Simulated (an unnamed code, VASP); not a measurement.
# Hf4Si4Pt in VASP and in the unnamed code

```
Hf Pt Si
1.0
     0.00000    3.73130    0.00000
     4.82334   -1.86565    0.00000
    -1.89084    1.86565   -8.09565
Hf Pt Si
4 1 4
Direct
  0.10824 0.83548 0.61900
  0.89176 0.16452 0.38100
  0.75394 0.34985 0.84197
  0.24606 0.65015 0.15803
  0.00000 0.00000 0.00000
  0.38400 0.38150 0.61350
  0.61600 0.61850 0.38650
  0.46220 0.77470 0.85030
  0.53780 0.22530 0.14970
```

The cell was built by a generator and needn't be a form met in nature.

Alike in both runs: task single point; functional r2SCAN; k mesh 5 × 5 × 5; no spin polarisation.

|  | VASP | unnamed code |
| --- | --- | --- |
| version | VASP 6.6.1 | unnamed code |
| potentials or method | VASP PAW PBE potentials, release 64 (Hf_pv, Pt, Si) | PAW plane waves |
| plane-wave cutoff (eV) | 520 | 500 |
| occupations | fermi-dirac, width 0.1 eV | fermi-dirac |
| valence electrons in the cell | 66 | 138 |

The unnamed code gave:

```
gap on the k mesh at the Fermi level (eV)       : none
pressure (GPa)                                  : 6.0
largest component of the traceless stress (GPa) : 0.87
rms of the force components (eV/Å)              : 0.264
```

Estimate VASP's values.

gap on the k mesh at the Fermi level (eV): none; pressure (GPa): 5.6; largest component of the traceless stress (GPa): 0.80; rms of the force components (eV/Å): 0.270.

Atom by atom the forces differ by 0.011 eV/Å (rms over components). A gap of «none» marks a metal or a gap that the smearing closes. The two sets of potentials don't hold the same shells in valence.

Caveats: the k mesh is coarse (spacing up to 0.36 Å⁻¹), so the values aren't converged; the PAW data sets were made with another functional, which shifts forces and pressure a little (VASP). The runs have no spin-orbit coupling, so splittings on Hf, Pt are missing.
